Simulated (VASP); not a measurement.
Set up this calculation in VASP 6.6.1, as the native input.

| Property | Result |
| --- | --- |
| Task | single point |
| Functional | PBE |
| Potentials or basis | VASP PAW PBE potentials, release 64 (Ca_sv, Sb) |
| Cutoff | 520 eV |
| k mesh | 3 × 3 × 2 |
| Occupations | fermi-dirac, width 0.1 eV |
| Spin | no spin polarisation |
| Dipole correction | no |
| Further INCAR settings | ALGO = Normal; EDIFF = 1e-06; NBANDS = 34 |

The structure of Ca2Sb (a cell with a defect) lies in POSCAR:

```
Ca2Sb
1.0
   -0.0196490000      4.7962330000      0.0589220000
    4.6667850000     -0.0196490000     -0.0184450000
    2.3557920000      2.2853510000     -7.9764110000
Ca Sb
4 2
Direct
    0.4995032730      0.0263546190      0.0435774462
    0.0181680299      0.4183857010      0.9780115860
    0.3122653364      0.2163197659      0.3882498382
    0.6903710614      0.6388458923      0.6599630499
    0.1046040058      0.1431297761      0.7519952832
    0.9246077187      0.8708961536      0.2988504550
```

The cell was built by a generator and needn't be a form met in nature.

One way to write it, as run:

INCAR

```
PREC     = Accurate       # precision mode
ENCUT    = 520            # plane-wave cutoff, eV
EDIFF    = 1E-6           # SCF threshold, eV
ISMEAR   = -1             # smearing method
SIGMA    = 0.1            # smearing width, eV
LREAL    = F              # projectors in reciprocal space
LASPH    = T              # aspherical terms in the spheres
NELM     = 80             # most SCF steps
ALGO     = Normal         # electronic algorithm
ISIF     = 2              # what is computed and relaxed
LWAVE    = F              # write WAVECAR
LCHARG   = T              # write CHGCAR
GGA      = PE             # functional
LELF     = T              # ELF
LVHAR    = T            
NBANDS   = 34             # bands
```

KPOINTS

```
Automatic mesh
0
Gamma
  3 3 2
```

Potentials or basis: VASP PAW PBE potentials, release 64 (Ca_sv, Sb).

Run with:

```console
$ cat potpaw_PBE.64/Ca_sv/POTCAR potpaw_PBE.64/Sb/POTCAR > POTCAR
$ mpirun -np 1 vasp_std > vasp.out
```

It gave:

```
Pressure               : 7.4 GPa
Largest force          : 4.794 eV/Å
Band gap on the k mesh : 0.38 eV, direct
```

Caveat: the k mesh is coarse (spacing up to 0.47 Å⁻¹), so the values aren't converged; spin-orbit coupling is left out, which moves the levels of the heavy elements.

Run time: 64 s on 1 thread of Intel(R) Xeon(R) Platinum 8375C CPU @ 2.90GHz (Ice Lake) (shared host), peak memory 0.26 GiB.
